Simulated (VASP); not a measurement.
A convergence study with VASP on CdTe (zinc blende): a few settings are varied, all else stays as given below, so the limit is that of these other settings. The cell's lengths are 1 % over those of the tabulated start and one atom is moved, so it is off equilibrium.

```
CELL_PARAMETERS angstrom
      0.00000     3.27240     3.27240
      3.27240     0.00000     3.27240
      3.27240     3.27240     0.00000
ATOMIC_POSITIONS crystal
  Cd 0.00000 0.00000 0.00000
  Te 0.24074 0.25926 0.25926
```

Method: LDA (Ceperley-Alder, Perdew-Zunger), VASP's LDA PAW potentials (set 64) (plane waves; VASP 6.6.1). The last row used: ADDGRID = .TRUE., 500 eV cut-off, 8×8×8 Γ-centred mesh, Gaussian smearing of 0.050 eV, potentials Cd Te.

Unless said otherwise, spin-orbit coupling is left out, though it shifts the bands of the heavy elements here. Gaps are read on the run's mesh, which can miss a band edge.

```csv
setting,E (eV/atom),pressure (GPa),gap on the mesh (eV),plane waves
"ADDGRID = unset, ENCUT = 200, PREC = Low",-2.6534,-38.39,0.409,464
"ADDGRID = unset, ENCUT = 200, PREC = Normal",-2.6547,-38.36,0.409,464
"ADDGRID = .TRUE., ENCUT = 200, PREC = Normal",(withheld),(withheld),0.409,464
"ADDGRID = unset, ENCUT = 200, PREC = Accurate",-2.6500,-38.43,0.409,464
"ADDGRID = .TRUE., ENCUT = 200, PREC = Accurate",-2.6500,-38.43,0.409,464
"ADDGRID = unset, ENCUT = 300, PREC = Low",(withheld),(withheld),0.416,869
"ADDGRID = unset, ENCUT = 300, PREC = Normal",-3.0068,-2.28,0.416,869
"ADDGRID = .TRUE., ENCUT = 300, PREC = Normal",-3.0067,-2.28,0.416,869
"ADDGRID = unset, ENCUT = 300, PREC = Accurate",-3.0068,-2.28,0.416,869
"ADDGRID = .TRUE., ENCUT = 300, PREC = Accurate",-3.0068,-2.28,0.416,869
"ADDGRID = unset, ENCUT = 400, PREC = Low",-3.0051,-2.60,0.419,1287
"ADDGRID = unset, ENCUT = 400, PREC = Normal",-3.0063,-2.55,0.419,1287
"ADDGRID = .TRUE., ENCUT = 400, PREC = Normal",-3.0063,-2.55,0.419,1287
"ADDGRID = unset, ENCUT = 400, PREC = Accurate",-3.0063,-2.55,0.419,1287
"ADDGRID = .TRUE., ENCUT = 400, PREC = Accurate",-3.0063,-2.55,0.419,1287
"ADDGRID = unset, ENCUT = 500, PREC = Low",-3.0071,-2.30,0.420,1812
"ADDGRID = unset, ENCUT = 500, PREC = Normal",-3.0073,-2.25,0.420,1812
"ADDGRID = .TRUE., ENCUT = 500, PREC = Normal",-3.0073,-2.25,0.420,1812
"ADDGRID = unset, ENCUT = 500, PREC = Accurate",-3.0073,-2.25,0.420,1812
"ADDGRID = .TRUE., ENCUT = 500, PREC = Accurate",-3.0073,-2.25,0.420,1812
```

Task: Complete the blanks.

Result: 
- ADDGRID = .TRUE., ENCUT = 200, PREC = Normal, E (eV/atom): -2.6546
- ADDGRID = .TRUE., ENCUT = 200, PREC = Normal, pressure (GPa): -38.34
- ADDGRID = unset, ENCUT = 300, PREC = Low, E (eV/atom): -3.0055
- ADDGRID = unset, ENCUT = 300, PREC = Low, pressure (GPa): -2.33

Left out are rungs that failed or repeat a setting and relaxations that didn't move; long series are thinned to 24 rows.

The compound is CdTe in the zinc blende structure. The cell was not relaxed at this level, it is distorted from the ideal structure.
